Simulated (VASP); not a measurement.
# SiTe2 (R-3m) in VASP: a series of runs, part 2 of 2

VASP 6.6.1. Earlier steps stand in the parts before.

### 3 Single point, LDA

INCAR

```
SYSTEM = SiTe2
PREC = Accurate ; ENCUT = 500
EDIFF = 1E-6 ; ISMEAR = -1
SIGMA = 0.02 ; LREAL = .FALSE.
LASPH = .TRUE. ; NELM = 120
ALGO = Normal ; ISIF = 2
LWAVE = .FALSE. ; LCHARG = .TRUE.
GGA = CA ; LELF = .TRUE.
LVHAR = .TRUE. ; NBANDS = 15
GGA_COMPAT = .FALSE.
```

KPOINTS

```
regular mesh
0
G
  6 6 6
  0 0 0
```

POSCAR

```
SiTe2
1.0
    1.8876949122      1.0898611658      6.8791868388
   -1.8876949122      1.0898611658      6.8791868388
    0.0000000000     -2.1797223313      6.8791868388
Si Te
1 2
Direct
    0.0000000000      0.0000000000      0.0000000000
    0.2551965242      0.2551965242      0.2551965242
    0.7448034758      0.7448034758      0.7448034758
```

Potentials or basis: VASP PAW LDA potentials, release 64 (Si, Te).

Started as:

```
$ cat potpaw_LDA.64/Si/POTCAR potpaw_LDA.64/Te/POTCAR > POTCAR
$ mpirun -np 1 vasp_std > vasp.out
```

OUTCAR:

```text
SYSTEM = SiTe2
   PREC = Accurate
   ENCUT = 500
   EDIFF = 1E-6
   ISMEAR = -1
   LREAL = .FALSE.
   LASPH = .TRUE.
   NELM = 120
   ISIF = 2
   GGA = CA

 ion  position               nearest neighbor table
   1  0.000  0.000  0.000-   3 2.71   2 2.71   3 2.71   3 2.71   2 2.71   2 2.71
   2  0.255  0.255  0.255-   1 2.71   1 2.71   1 2.71
   3  0.745  0.745  0.745-   1 2.71   1 2.71   1 2.71

  LATTYP: Found a trigonal (rhomboedric) cell.
 ALAT       =     7.2162594885
 COS(alpha) =     0.8631422729
[... 616 lines left out ...]
     11       9.8717      0.00000
     12      10.6831      0.00000
     13      11.0548      0.00000
     14      13.1459      0.00000
     15      14.1128      0.00000

 [... further k-points ...]
[... 5 lines left out ...]
  --------------------------------------------------------------------------------------
  -------------------------------------------------------------------------------------
  Total       -1.2247392     -1.2247392     -0.4904262      0.0000000     -0.0000000      0.0000000
  in kB      -23.1080277    -23.1080277     -9.2532211      0.0000000     -0.0000000      0.0000000
  external PRESSURE =     -18.4897588 kB  Pullay stress =       0.0000000 kB

 VOLUME and BASIS-vectors are now :
 -----------------------------------------------------------------------------
  energy-cutoff  :      500.00
  volume of cell :       84.92
      direct lattice vectors                 reciprocal lattice vectors
     1.887694912  1.089861166  6.879186839     0.264873310  0.152924677  0.048455339
    -1.887694912  1.089861166  6.879186839    -0.264873310  0.152924677  0.048455339
     0.000000000 -2.179722331  6.879186839     0.000000000 -0.305849354  0.048455339

 POSITION                                       TOTAL-FORCE (eV/Angst)
 -----------------------------------------------------------------------------------
      0.00000      0.00000      0.00000        -0.000000      0.000000      0.000000
      0.00000      0.00000      5.26663         0.000000      0.000000      0.012400
      0.00000      0.00000     15.37093         0.000000     -0.000000     -0.012400
 -----------------------------------------------------------------------------------
    total drift:                                0.000000      0.000000     -0.000000

  FREE ENERGIE OF THE ION-ELECTRON SYSTEM (eV)
  ---------------------------------------------------
  free  energy   TOTEN  =       -13.4484751364 eV

  energy  without entropy=      -13.4464170401  energy(sigma->0) =      -13.44744609
```

OSZICAR:

```text
N       E                     dE             d eps       ncg     rms          rms(c)
DAV:   1     0.508065136333E+02    0.50807E+02   -0.55916E+03   960   0.814E+02
DAV:   2    -0.999725492709E+01   -0.60804E+02   -0.56970E+02  1271   0.128E+02
DAV:   3    -0.134869885271E+02   -0.34897E+01   -0.34553E+01  1268   0.327E+01
DAV:   4    -0.135542590397E+02   -0.67271E-01   -0.67240E-01  1369   0.532E+00
DAV:   5    -0.135549070301E+02   -0.64799E-03   -0.64798E-03  1318   0.455E-01    0.920E+00
DAV:   6    -0.134718711622E+02    0.83036E-01   -0.58156E-02  1177   0.170E+00    0.508E+00
DAV:   7    -0.134487991905E+02    0.23072E-01   -0.44257E-02  1240   0.120E+00    0.691E-01
DAV:   8    -0.134485093807E+02    0.28981E-03   -0.50427E-03  1100   0.443E-01    0.290E-01
DAV:   9    -0.134485057924E+02    0.35883E-05   -0.45506E-04  1472   0.123E-01    0.144E-01
DAV:  10    -0.134484798472E+02    0.25945E-04   -0.10763E-04  1219   0.558E-02    0.170E-02
DAV:  11    -0.134484751404E+02    0.47069E-05   -0.17817E-05  1128   0.244E-02    0.125E-02
DAV:  12    -0.134484751364E+02    0.39835E-08   -0.10776E-06   796   0.637E-03
   1 F= -.13448475E+02 E0= -.13447446E+02  d E =-.205810E-02
```

Run time: 1.9 min. Hardware: 1 thread of Intel Xeon Platinum 8259CL at 2.50GHz (Skylake/Cascade Lake), shared host; peak memory 0.3 GiB.

Results:

```yaml
Free_energy: -13.4485 eV
Pressure: -1.8 GPa
Largest_force: 0.012 eV/Å
Band_gap_on_the_k_mesh: zero (bands 8 and 9 overlap by 0.73 eV)
```

Forces on the atoms (eV/Å):
```
Si   0.000  0.000  0.000
Te   0.000  0.000  0.012
Te   0.000  0.000 -0.012
```

Caveat: spin-orbit coupling is left out, which moves the levels of the heavy elements.

### 4 Single point, PBE

INCAR

```
SYSTEM = SiTe2
ALGO = Normal ; EDIFF = 1E-6
ENCUT = 500 ; GGA = PE
GGA_COMPAT = .False. ; ISIF = 2
ISMEAR = 0 ; LASPH = .True.
LCHARG = .True. ; LELF = .True.
LREAL = .False. ; LVHAR = .True.
LWAVE = .False. ; NBANDS = 15
NELM = 120 ; PREC = Accurate
SIGMA = 0.05
```

KPOINTS

```
k-points
0
Gamma
  6 6 6
  0 0 0
```

POSCAR is that of step 3.

Potentials or basis: VASP PAW PBE potentials, release 64 (Si, Te).

Started as:

```
$ cat potpaw_PBE.64/Si/POTCAR potpaw_PBE.64/Te/POTCAR > POTCAR
$ mpirun -np 1 vasp_std > vasp.out
```

Wall time 2.4 min (1 thread of Intel Xeon Platinum 8259CL at 2.50GHz (Skylake/Cascade Lake), shared host); peak memory 0.38 GiB.

Results (log left out):

* Free energy: -11.5391 eV
* Pressure: 1.4 GPa
* Largest force: 0.170 eV/Å
* Band gap on the k mesh: zero (bands 8 and 9 overlap by 0.73 eV)

Forces in eV/Å, atoms in the order of the input:
```
Si   0.000  0.000  0.000
Te   0.000  0.000 -0.170
Te   0.000  0.000  0.170
```

Stress tensor (GPa, compression positive):
```
1.11 0.00 0.00
0.00 1.11 0.00
0.00 0.00 2.06
```

Levels at points of the mesh, in eV from the Fermi level:
| k point | band 4 | band 5 | band 6 | band 7 | band 8 | band 9 | band 10 | band 11 | band 12 | band 13 |
| --- | --- | --- | --- | --- | --- | --- | --- | --- | --- | --- |
| (0.00, 0.00, 0.00) | -0.95 | -0.64 | -0.64 | -0.12 | -0.12 | 0.95 | 3.15 | 3.22 | 3.22 | 5.00 |
| (0.50, 0.00, 0.00) | -5.44 | -3.15 | -2.83 | -2.10 | -0.74 | -0.27 | 2.45 | 4.32 | 4.72 | 5.49 |
| (0.50, 0.50, 0.00) | -5.62 | -2.99 | -2.91 | -1.13 | -0.71 | -0.50 | 3.08 | 3.23 | 3.54 | 4.10 |
| (0.50, 0.50, 0.50) | -2.82 | -0.70 | -0.70 | -0.04 | -0.04 | 1.84 | 3.00 | 3.19 | 3.19 | 6.58 |

Caveat: spin-orbit coupling is left out, which moves the levels of the heavy elements.

### 5 Single point, PBE

INCAR

```
  ALGO = Normal
  EDIFF = 1E-6
  ENCUT = 500
  GGA = PE
  GGA_COMPAT = F
  ISIF = 2
  ISMEAR = -1
  LASPH = T
  LCHARG = T
  LELF = T
  LREAL = F
  LVHAR = T
  LWAVE = F
  NBANDS = 15
  NELM = 120
  PREC = Accurate
  SIGMA = 0.2
```

KPOINTS

```
k-points
0
Gamma
  6 6 6
```

POSCAR is that of step 4.

Started as:

```
$ cat potpaw_PBE.64/Si/POTCAR potpaw_PBE.64/Te/POTCAR > POTCAR
$ mpirun -np 1 vasp_std > vasp.out
```

Run time: 2.1 min. Hardware: 1 thread of Intel Xeon Platinum 8259CL at 2.50GHz (Skylake/Cascade Lake), shared host; peak memory 0.38 GiB.

Results (log left out):

```
Free energy            : -11.6414 eV
Pressure               : 1.7 GPa
Largest force          : 0.224 eV/Å
Band gap on the k mesh : zero (bands 8 and 9 overlap by 0.73 eV)
```

Forces in eV/Å, atoms in the order of the input:
```
Si   0.000  0.000  0.000
Te   0.000  0.000 -0.224
Te   0.000  0.000  0.224
```

Stress tensor (GPa, compression positive):
```
1.46 0.00 0.00
0.00 1.46 0.00
0.00 0.00 2.17
```

Levels at points of the mesh, in eV from the Fermi level:
| k point | band 4 | band 5 | band 6 | band 7 | band 8 | band 9 | band 10 | band 11 | band 12 | band 13 |
| --- | --- | --- | --- | --- | --- | --- | --- | --- | --- | --- |
| (0.00, 0.00, 0.00) | -0.94 | -0.63 | -0.63 | -0.11 | -0.11 | 0.95 | 3.16 | 3.23 | 3.23 | 5.00 |
| (0.50, 0.00, 0.00) | -5.43 | -3.14 | -2.83 | -2.09 | -0.73 | -0.26 | 2.46 | 4.32 | 4.72 | 5.49 |
| (0.50, 0.50, 0.00) | -5.62 | -2.98 | -2.90 | -1.12 | -0.70 | -0.49 | 3.08 | 3.23 | 3.54 | 4.10 |
| (0.50, 0.50, 0.50) | -2.82 | -0.69 | -0.69 | -0.03 | -0.03 | 1.84 | 3.01 | 3.19 | 3.19 | 6.59 |

Caveat: spin-orbit coupling is left out, which moves the levels of the heavy elements.

### 6 Overview

```tsv
level	potentials or basis	k mesh	smearing	gap on the mesh (eV)	pressure (GPa)	largest force (eV/Å)
PBE	VASP PAW PBE potentials, release 64 (Si, Te)	2 × 2 × 2	fermi-dirac 0.02 eV	none	6.7	0.93
LDA	VASP PAW LDA potentials, release 64 (Si, Te)	6 × 6 × 6	fermi-dirac 0.02 eV	none	-1.8	0.01
PBE	VASP PAW PBE potentials, release 64 (Si, Te)	6 × 6 × 6	gaussian 0.05 eV	none	1.4	0.17
PBE	VASP PAW PBE potentials, release 64 (Si, Te)	6 × 6 × 6	fermi-dirac 0.2 eV	none	1.7	0.22
```

Alike in all rows: task single point; no spin polarisation; cell as given; cutoff (eV) 500.

Caveats: some runs use coarse meshes; spin-orbit coupling is left out, which moves the levels of the heavy elements; semilocal functionals underestimate gaps, and a narrow one can read as zero (at least some runs).

Total energies depend on the potentials used, so only differences within one code and one set of settings carry meaning.
